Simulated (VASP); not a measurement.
Method: PBE GGA with D3 dispersion (Becke-Johnson damping), VASP's PBE PAW potentials (set 64) (plane waves; VASP).

VASP ran on this input.

**INCAR**
```
SYSTEM = C on Co
PREC = Normal; ENCUT = 450; LREAL = Auto
LASPH = .TRUE.; SYMPREC = 1E-4
EDIFF = 1E-5; NELM = 100; NELMIN = 4
ALGO = Normal; LMAXMIX = 4
ISMEAR = 1; SIGMA = 0.1
GGA = PE; IVDW = 12
MAGMOM = 1.7 1.7 1.7 1.7 0.0 0.0
ISPIN = 2
IBRION = 2; NSW = 70; ISIF = 2
EDIFFG = -0.03
LWAVE = .TRUE.; LCHARG = .FALSE.; LORBIT = 10
DIPOL = 0.5 0.5 0.5
LDIPOL = .TRUE.; IDIPOL = 3
```

POSCAR:
```
C on Co
1
    2.4600000000     0.0000000000     0.0000000000
   -1.2300000000     2.1304220000     0.0000000000
    0.0000000000     0.0000000000    24.0050000000
Co C
4 2
Direct
  0.6666670000   0.3333330000   0.3124350000
  0.6666670000   0.3333330000   0.4819830000
  0.3333330000   0.6666670000   0.3972090000
  0.3333330000   0.6666670000   0.5667570000
  0.6666670000   0.3333330000   0.6875650000
  0.3333330000   0.6666670000   0.6875650000
```

**KPOINTS**
```
Automatic mesh
0
gamma
  11 11 1
```

POTCAR, in this order: Co C (PBE.64 set). Program: vasp_std.

Output of the run:

### OSZICAR
```
...
DAV:  18    -0.451566047179E+02   -0.27262E-05   -0.35997E-07  1094   0.529E-03
   3 F= -.46781345E+02 E0= -.46781490E+02  d E =-.467000E-01  mag=     6.6133
       N       E                     dE             d eps       ncg     rms          rms(c)
DAV:   1    -0.451566272073E+02   -0.25216E-04   -0.10676E-02  1866   0.540E-01    0.466E-02
DAV:   2    -0.451566789024E+02   -0.51695E-04   -0.28056E-04  2734   0.234E-01    0.764E-02
DAV:   3    -0.451567385810E+02   -0.59679E-04   -0.61883E-04  2162   0.465E-01    0.133E-01
DAV:   4    -0.451566674902E+02    0.71091E-04   -0.26968E-04  1833   0.301E-01    0.291E-02
DAV:   5    -0.451566635966E+02    0.38936E-05   -0.49217E-05  1153   0.104E-01
   4 F= -.46781358E+02 E0= -.46781503E+02  d E =-.467130E-01  mag=     6.6135
       N       E                     dE             d eps       ncg     rms          rms(c)
DAV:   1    -0.451557967926E+02    0.87070E-03   -0.86124E-01  1856   0.493E+00    0.514E-01
DAV:   2    -0.451898491835E+02   -0.34052E-01   -0.14272E-01  2666   0.684E+00    0.272E+00
DAV:   3    -0.451601530751E+02    0.29696E-01   -0.16251E-01  2415   0.706E+00    0.596E-01
DAV:   4    -0.451720382806E+02   -0.11885E-01   -0.16031E-01  2891   0.579E+00    0.141E+00
DAV:   5    -0.451583701376E+02    0.13668E-01   -0.95792E-02  3096   0.425E+00    0.137E-01
DAV:   6    -0.451583551804E+02    0.14957E-04   -0.17960E-03  2673   0.531E-01    0.112E-01
DAV:   7    -0.451582946571E+02    0.60523E-04   -0.10004E-03  2615   0.510E-01    0.933E-02
DAV:   8    -0.451582161266E+02    0.78531E-04   -0.51543E-04  2491   0.362E-01    0.460E-02
DAV:   9    -0.451582166848E+02   -0.55812E-06   -0.82497E-05  2163   0.882E-02
   5 F= -.46784699E+02 E0= -.46784808E+02  d E =-.334014E-02  mag=     6.6103
       N       E                     dE             d eps       ncg     rms          rms(c)
DAV:   1    -0.451346738793E+02    0.23542E-01   -0.77688E+00  1856   0.149E+01    0.156E+00
DAV:   2    -0.454553787472E+02   -0.32070E+00   -0.14843E+00  2570   0.212E+01    0.822E+00
DAV:   3    -0.451755452826E+02    0.27983E+00   -0.16991E+00  2378   0.211E+01    0.190E+00
DAV:   4    -0.452617757234E+02   -0.86230E-01   -0.13229E+00  2791   0.160E+01    0.407E+00
DAV:   5    -0.451595378063E+02    0.10224E+00   -0.85484E-01  3121   0.117E+01    0.415E-01
DAV:   6    -0.451586117857E+02    0.92602E-03   -0.38861E-02  2835   0.263E+00    0.463E-01
DAV:   7    -0.451576205816E+02    0.99120E-03   -0.74575E-03  2346   0.156E+00    0.288E-01
DAV:   8    -0.451572297585E+02    0.39082E-03   -0.15177E-03  2504   0.629E-01    0.153E-01
DAV:   9    -0.451572878622E+02   -0.58104E-04   -0.23534E-03  2599   0.542E-01    0.125E-01
DAV:  10    -0.451574317923E+02   -0.14393E-03   -0.73440E-04  2616   0.331E-01    0.509E-02
DAV:  11    -0.451574695187E+02   -0.37726E-04   -0.16275E-04  2279   0.129E-01    0.367E-02
DAV:  12    -0.451576060054E+02   -0.13649E-03   -0.80822E-05  1701   0.107E-01    0.217E-02
DAV:  13    -0.451578019818E+02   -0.19598E-03   -0.30515E-05  1451   0.637E-02    0.149E-02
DAV:  14    -0.451579974352E+02   -0.19545E-03   -0.15990E-05  1263   0.301E-02    0.128E-02
DAV:  15    -0.451582305337E+02   -0.23310E-03   -0.15461E-05  1289   0.358E-02    0.135E-02
DAV:  16    -0.451585228045E+02   -0.29227E-03   -0.19958E-05  1378   0.300E-02    0.104E-02
DAV:  17    -0.451587041370E+02   -0.18133E-03   -0.92649E-06  1260   0.168E-02    0.912E-03
DAV:  18    -0.451588582315E+02   -0.15409E-03   -0.95075E-06  1255   0.241E-02    0.517E-03
DAV:  19    -0.451589216658E+02   -0.63434E-04   -0.55400E-06  1192   0.174E-02    0.368E-03
DAV:  20    -0.451589214156E+02    0.25019E-06   -0.14265E-06  1139   0.130E-02
   6 F= -.46790775E+02 E0= -.46790923E+02  d E =-.941672E-02  mag=     6.5760
       N       E                     dE             d eps       ncg     rms          rms(c)
DAV:   1    -0.451559073716E+02    0.30143E-02   -0.59859E-01  1856   0.411E+00    0.426E-01
DAV:   2    -0.451788468478E+02   -0.22939E-01   -0.94681E-02  2690   0.568E+00    0.220E+00
DAV:   3    -0.451592676565E+02    0.19579E-01   -0.11325E-01  2471   0.597E+00    0.547E-01
DAV:   4    -0.451659981933E+02   -0.67305E-02   -0.10988E-01  2803   0.476E+00    0.113E+00
DAV:   5    -0.451576683435E+02    0.83298E-02   -0.60018E-02  3062   0.339E+00    0.958E-02
DAV:   6    -0.451576243956E+02    0.43948E-04   -0.13866E-03  2631   0.402E-01    0.715E-02
DAV:   7    -0.451576865050E+02   -0.62109E-04   -0.59773E-04  2625   0.415E-01    0.123E-01
DAV:   8    -0.451575751628E+02    0.11134E-03   -0.70538E-04  2425   0.460E-01    0.384E-02
DAV:   9    -0.451575787559E+02   -0.35932E-05   -0.59593E-05  1982   0.812E-02
   7 F= -.46790929E+02 E0= -.46791130E+02  d E =-.957076E-02  mag=     6.5732
       N       E                     dE             d eps       ncg     rms          rms(c)
DAV:   1    -0.451566366789E+02    0.93848E-03   -0.33793E-01  1856   0.349E+00    0.270E-01
DAV:   2    -0.451642854716E+02   -0.76488E-02   -0.34452E-02  2754   0.355E+00    0.123E+00
DAV:   3    -0.451575939112E+02    0.66916E-02   -0.33256E-02  2359   0.353E+00    0.276E-01
DAV:   4    -0.451586090607E+02   -0.10151E-02   -0.98048E-03  2933   0.153E+00    0.507E-01
DAV:   5    -0.451576433891E+02    0.96567E-03   -0.98624E-03  2500   0.148E+00    0.172E-01
DAV:   6    -0.451574751233E+02    0.16827E-03   -0.21416E-03  2716   0.705E-01    0.607E-02
DAV:   7    -0.451574994058E+02   -0.24283E-04   -0.36557E-04  2570   0.273E-01    0.722E-02
DAV:   8    -0.451574845070E+02    0.14899E-04   -0.29524E-04  2008   0.270E-01    0.439E-02
DAV:   9    -0.451574791049E+02    0.54021E-05   -0.72968E-05  1279   0.123E-01
   8 F= -.46791019E+02 E0= -.46791219E+02  d E =-.895308E-04  mag=     6.5712
       N       E                     dE             d eps       ncg     rms          rms(c)
DAV:   1    -0.451576634989E+02   -0.17899E-03   -0.66778E-02  1856   0.155E+00    0.115E-01
DAV:   2    -0.451588353576E+02   -0.11719E-02   -0.54337E-03  2762   0.140E+00    0.474E-01
DAV:   3    -0.451578699081E+02    0.96545E-03   -0.56657E-03  2362   0.145E+00    0.131E-01
DAV:   4    -0.451580799091E+02   -0.21000E-03   -0.23588E-03  2941   0.731E-01    0.230E-01
DAV:   5    -0.451578546596E+02    0.22525E-03   -0.22427E-03  2362   0.688E-01    0.727E-02
DAV:   6    -0.451578288955E+02    0.25764E-04   -0.34112E-04  1869   0.293E-01    0.269E-02
DAV:   7    -0.451578376712E+02   -0.87758E-05   -0.31169E-05  1238   0.873E-02
   9 F= -.46791294E+02 E0= -.46791503E+02  d E =-.364908E-03  mag=     6.5702
       N       E                     dE             d eps       ncg     rms          rms(c)
DAV:   1    -0.451578629663E+02   -0.34071E-04   -0.11140E-03  1921   0.225E-01    0.225E-02
DAV:   2    -0.451582147974E+02   -0.35183E-03   -0.24922E-03  2585   0.756E-01    0.197E-01
DAV:   3    -0.451578815332E+02    0.33326E-03   -0.24247E-03  1985   0.711E-01    0.607E-02
DAV:   4    -0.451578749362E+02    0.65970E-05   -0.10404E-04  1548   0.180E-01    0.221E-02
DAV:   5    -0.451578789775E+02   -0.40413E-05   -0.19379E-05  1086   0.731E-02
  10 F= -.46791325E+02 E0= -.46791538E+02  d E =-.395420E-03  mag=     6.5700
       N       E                     dE             d eps       ncg     rms          rms(c)
DAV:   1    -0.451580110976E+02   -0.13616E-03   -0.63535E-02  1856   0.147E+00    0.111E-01
DAV:   2    -0.451588014188E+02   -0.79032E-03   -0.39503E-03  2621   0.117E+00    0.372E-01
DAV:   3    -0.451582547471E+02    0.54667E-03   -0.40336E-03  2352   0.127E+00    0.140E-01
DAV:   4    -0.451582790369E+02   -0.24290E-04   -0.74473E-04  2749   0.496E-01    0.136E-01
DAV:   5    -0.451582059667E+02    0.73070E-04   -0.36882E-04  2008   0.345E-01    0.300E-02
DAV:   6    -0.451582298496E+02   -0.23883E-04   -0.29330E-04  1295   0.250E-01    0.610E-02
DAV:   7    -0.451582018984E+02    0.27951E-04   -0.23805E-04  1247   0.229E-01    0.247E-02
DAV:   8    -0.451581956607E+02    0.62377E-05   -0.19944E-05  1109   0.825E-02
  11 F= -.46791409E+02 E0= -.46791598E+02  d E =-.848356E-04  mag=     6.5699
```

OUTCAR:
```
------------------------ aborting loop because EDIFF is reached ----------------------------------------
 Edisp (eV)   -1.63321
  FORCE on cell =-STRESS in cart. coord.  units (eV):
  Direction    XX          YY          ZZ          XY          YZ          ZX
  --------------------------------------------------------------------------------------
  Total      -0.32531    -0.32531     0.03357     0.00000     0.00000     0.00000
  in kB      -4.14294    -4.14293     0.42747     0.00000     0.00000     0.00000
  external pressure =       -2.62 kB  Pullay stress =        0.00 kB
  volume of cell :      125.81
      direct lattice vectors                 reciprocal lattice vectors
     2.460000000  0.000000000  0.000000000     0.406504065  0.234695286  0.000000000
    -1.230000000  2.130422000  0.000000000     0.000000000  0.469390571  0.000000000
     0.000000000  0.000000000 24.005000000     0.000000000  0.000000000  0.041657988
 POSITION                                       TOTAL-FORCE (eV/Angst)
 -----------------------------------------------------------------------------------
      1.23000      0.71014      7.57506        -0.000000     -0.000000      0.005518
      1.23000      0.71014     11.58086        -0.000000     -0.000000     -0.005771
     -0.00000      1.42028      9.52543        -0.000000     -0.000000     -0.026936
     -0.00000      1.42028     13.51328        -0.000000     -0.000000     -0.003009
      1.23000      0.71014     16.51276         0.000000     -0.000000      0.006560
     -0.00000      1.42028     16.51261        -0.000000      0.000000      0.023638
 -----------------------------------------------------------------------------------
    total drift:                                0.000002      0.000004     -0.013746
  FREE ENERGIE OF THE ION-ELECTRON SYSTEM (eV)
  ---------------------------------------------------
  free  energy   TOTEN  =       -46.7914094268 eV

  energy  without entropy=      -46.7919747226  energy(sigma->0) =      -46.79159786

 total charge

# of ion       s       p       d       tot
------------------------------------------
    1        0.499   0.438   7.251   8.188
    2        0.502   0.554   7.291   8.347
    3        0.500   0.549   7.288   8.337
    4        0.502   0.448   7.272   8.222
    5        0.868   1.787   0.000   2.656
    6        0.866   1.795   0.000   2.662
--------------------------------------------------
tot          3.737   5.572  29.102  38.412

 magnetization (x)

# of ion       s       p       d       tot
------------------------------------------
    1       -0.011  -0.050   1.775   1.715
    2       -0.017  -0.057   1.697   1.623
    3       -0.017  -0.057   1.693   1.619
    4       -0.010  -0.051   1.739   1.679
    5        0.001   0.012   0.000   0.013
    6       -0.001  -0.014   0.000  -0.015
--------------------------------------------------
tot         -0.055  -0.216   6.905   6.634

 reached required accuracy - stopping structural energy minimisation
```
(Selected blocks of OUTCAR.)

File CONTCAR:
```
C on Co
   1.00000000000000
     2.4600000000000000    0.0000000000000000    0.0000000000000000
    -1.2300000000000000    2.1304219999999998    0.0000000000000000
     0.0000000000000000    0.0000000000000000   24.0049999999999990
  Co              C
     4     2
Direct
     0.6666669999999968    0.3333330000000032    0.3155617380077820
     0.6666669999999968    0.3333330000000032    0.4824352730349645
     0.3333330000000032    0.6666669999999968    0.3968103055262815
     0.3333330000000032    0.6666669999999968    0.5629360784706708
     0.6666669999999968    0.3333330000000032    0.6878883512654087
     0.3333330000000032    0.6666669999999968    0.6878822536948903
```

Only the atoms were relaxed; the cell was held fixed (ISIF = 2), so stress remains.

The cell is one graphene sheet on a four-layer hcp cobalt slab, with vacuum; the cobalt is squeezed in-plane to fit graphene's lattice. The relaxation started with the sheet far from the metal and ended in a weakly bound local minimum. Graphene on Co(0001) is known to bind closer, by chemisorption, and that state wasn't tried here.
